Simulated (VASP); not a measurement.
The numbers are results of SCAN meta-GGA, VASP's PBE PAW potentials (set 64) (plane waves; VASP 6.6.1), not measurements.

Input for VASP

### POSCAR
```
BaZrO3
1.0
  4.1900000000   0.0000000000   0.0000000000
  0.0000000000   4.1900000000   0.0000000000
  0.0000000000   0.0000000000   4.1900000000
Ba Zr O
1 1 3
Cart
  0.0000000000   0.0000000000   0.0000000000
  2.0950000000   2.0950000000   2.0950000000
  2.0950000000   0.0000000000   2.0950000000
  0.0000000000   2.0950000000   2.0950000000
  2.0950000000   2.0950000000   0.0000000000
```

File KPOINTS:
```
Automatic mesh
0
Gamma
5 5 5
0 0 0
```

### INCAR
```
# general
SYSTEM  = BaZrO3
PREC    = Accurate
ENCUT   = 520   # plane-wave cut-off (eV)
LREAL   = F   # projection in real space or not
LASPH   = T   # aspherical one-centre terms

# electronic loop
EDIFF   = 1E-6
NELM    = 100
ALGO    = Normal
LMAXMIX = 4   # l cut-off of mixed one-centre charges
LMIXTAU = T

# smearing
ISMEAR  = 0
SIGMA   = 0.05   # width (eV)

# functional
METAGGA = SCAN

# ions
IBRION  = 2
NSW     = 60
ISIF    = 3
EDIFFG  = -0.02   # ionic stop

# output
LWAVE   = F
LCHARG  = F
```

POTCAR, in this order: Ba_sv Zr_sv O (PBE.64 set). Program: vasp_std.

**Question.** What does the run give for the energy per atom (σ→0), volume per atom?

**Answer.** 
* **energy per atom (σ→0)**: -21.404 eV/atom
* **volume per atom**: 14.91 Å³/atom

**OSZICAR**
```
...
DAV:   4    -0.107019387287E+03   -0.25441E-03   -0.10101E-02   624   0.998E-01    0.194E-01
DAV:   5    -0.107018394204E+03    0.99308E-03   -0.12223E-02   552   0.936E-01    0.117E-01
DAV:   6    -0.107019972943E+03   -0.15787E-02   -0.10747E-03   640   0.293E-01    0.691E-02
DAV:   7    -0.107020674534E+03   -0.70159E-03   -0.16036E-03   480   0.425E-01    0.279E-02
DAV:   8    -0.107020737609E+03   -0.63075E-04   -0.37031E-04   624   0.206E-01    0.736E-03
DAV:   9    -0.107020834526E+03   -0.96917E-04   -0.71278E-05   568   0.864E-02    0.645E-03
DAV:  10    -0.107020835517E+03   -0.99112E-06   -0.16022E-06   472   0.957E-03
   3 F= -.10702084E+03 E0= -.10702084E+03  d E =-.658647E-02
```

The compound is BaZrO3 in the cubic perovskite structure. This run relaxes it. Symmetry was kept, so distortions that lower it aren't found.
